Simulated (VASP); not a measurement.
# Li₄Al₃F₄: schottky barrier of LiF and Al

Li₄Al₃F₄, interface, 22 atoms in the cell. PBE, metal-semiconductor superlattice; PAW potentials Al, F, Li_sv (PBE set).

Materials: LiF, Al; Interface: (001); Units of each material: 4, 3.

## Input

INCAR.step1:
```
PREC = Accurate ; ENCUT = 750
EDIFF = 1E-7 ; ISMEAR = 0
SIGMA = 0.05 ; ALGO = Normal
LREAL = False ; LASPH = True
NELM = 100 ; LWAVE = False
LCHARG = False ; IBRION = 2
NSW = 30 ; ISIF = 3
EDIFFG = -0.005 ; KPAR = 4
```

INCAR.step2, as INCAR.step1 but for:
```
- EDIFF = 1E-7
- IBRION = 2
- NSW = 30
- ISIF = 3
- EDIFFG = -0.005
+ EDIFF = 1E-6
+ LVHAR = True
```

INCAR.step3:
```
PREC = Accurate ; ENCUT = 340
EDIFF = 1E-6 ; ISMEAR = 1
SIGMA = 0.15 ; ALGO = Normal
LREAL = False ; LASPH = True
NELM = 100 ; LWAVE = False
LCHARG = False ; IBRION = 2
NSW = 20 ; ISIF = 3
LATTICE_CONSTRAINTS = .FALSE. .FALSE. .TRUE. ; EDIFFG = -0.01
KPAR = 4
```

INCAR.step4:
```
PREC = Accurate ; ENCUT = 750
EDIFF = 1E-6 ; ISMEAR = 1
SIGMA = 0.1 ; ALGO = Normal
LREAL = Auto ; LASPH = True
NELM = 100 ; LWAVE = False
LCHARG = False ; LVHAR = True
IBRION = 2 ; NSW = 40
ISIF = 3 ; LATTICE_CONSTRAINTS = .FALSE. .FALSE. .TRUE.
EDIFFG = -0.04 ; AMIN = 0.01
KPAR = 4 ; NCORE = 2
```

KPOINTS.step1:
```
k-points
0
Gamma
  10 10 10
```

KPOINTS.step2:
```
k-points
0
Gamma
  8 8 6
```

KPOINTS.step3:
```
k-points
0
Gamma
  11 11 7
```

KPOINTS.step4:
```
k-points
0
Gamma
  8 8 1
```

POSCAR.step1:
```
LiF
1.0
    0.0000000000      2.0140000000      2.0140000000
    2.0140000000      0.0000000000      2.0140000000
    2.0140000000      2.0140000000      0.0000000000
F Li
1 1
Direct
    0.5000000000      0.5000000000      0.5000000000
    0.0000000000      0.0000000000      0.0000000000
```

POSCAR.step2:
```
LiF
1.0
    2.8654163356      0.0000000000      0.0000000000
    0.0000000000      2.8654163356      0.0000000000
    0.0000000000      0.0000000000      4.0523106436
F Li
2 2
Direct
    0.5000000000      0.5000000000      0.0000000000
    0.0000000000      0.0000000000      0.5000000000
    0.0000000000      0.0000000000      0.0000000000
    0.5000000000      0.5000000000      0.5000000000
```

POSCAR.step3:
```
Al
1.0
    2.8654163356      0.0000000000      0.0000000000
    0.0000000000      2.8654163356      0.0000000000
    0.0000000000      0.0000000000      4.0442141049
Al
2
Direct
    0.0000000000      0.0000000000      0.0000000000
    0.5000000000      0.5000000000      0.5000000000
```

POSCAR.step4:
```
Li4Al3F4
1.0
    2.8654163356      0.0000000000      0.0000000000
    0.0000000000      2.8654163356      0.0000000000
    0.0000000000      0.0000000000     28.4383512607
F Li Al
8 8 6
Direct
    0.5000000000      0.5000000000      0.0000000000
    0.0000000000      0.0000000000      0.0712472850
    0.5000000000      0.5000000000      0.1424945700
    0.0000000000      0.0000000000      0.2137418550
    0.5000000000      0.5000000000      0.2849891410
    0.0000000000      0.0000000000      0.3562364260
    0.5000000000      0.5000000000      0.4274837110
    0.0000000000      0.0000000000      0.4987309960
    0.0000000000      0.0000000000      0.0000000000
    0.5000000000      0.5000000000      0.0712472850
    0.0000000000      0.0000000000      0.1424945700
    0.5000000000      0.5000000000      0.2137418550
    0.0000000000      0.0000000000      0.2849891410
    0.5000000000      0.5000000000      0.3562364260
    0.0000000000      0.0000000000      0.4274837110
    0.5000000000      0.5000000000      0.4987309960
    0.0000000000      0.0000000000      0.5730023670
    0.5000000000      0.5000000000      0.6438556180
    0.0000000000      0.0000000000      0.7147088690
    0.5000000000      0.5000000000      0.7855621210
    0.0000000000      0.0000000000      0.8564153720
    0.5000000000      0.5000000000      0.9272686240
```

Commands (each step's output is kept before the next begins):
```
cat potpaw_PBE.64/F/POTCAR potpaw_PBE.64/Li_sv/POTCAR > POTCAR
cp INCAR.step1 INCAR
cp KPOINTS.step1 KPOINTS
cp POSCAR.step1 POSCAR
mpirun -np 8 vasp_std > vasp.out
rm WAVECAR CHG
cp INCAR.step2 INCAR
cp KPOINTS.step2 KPOINTS
cp POSCAR.step2 POSCAR
mpirun -np 8 vasp_std > vasp.out
cat potpaw_PBE.64/Al/POTCAR > POTCAR
rm WAVECAR CHG
cp INCAR.step3 INCAR
cp KPOINTS.step3 KPOINTS
cp POSCAR.step3 POSCAR
mpirun -np 8 vasp_std > vasp.out
cat potpaw_PBE.64/F/POTCAR potpaw_PBE.64/Li_sv/POTCAR potpaw_PBE.64/Al/POTCAR > POTCAR
rm WAVECAR CHG
cp INCAR.step4 INCAR
cp KPOINTS.step4 KPOINTS
cp POSCAR.step4 POSCAR
mpirun -np 8 vasp_std > vasp.out
```

## Result

- Barrier for holes (eV): 4.13
- Barrier for electrons (eV): 4.79
- Barrier for holes by core potentials (eV): 4.14
- Semiconductor's gap (eV): 8.92

Limits: one abrupt interface was tried, with the metal strained onto the semiconductor; the two barriers add up to the semiconductor's gap, which PBE gives too small.

VASP 6.6.1 took 1129 s on 8 cores (AMD EPYC 9R45 (Zen 5)), a shared host.
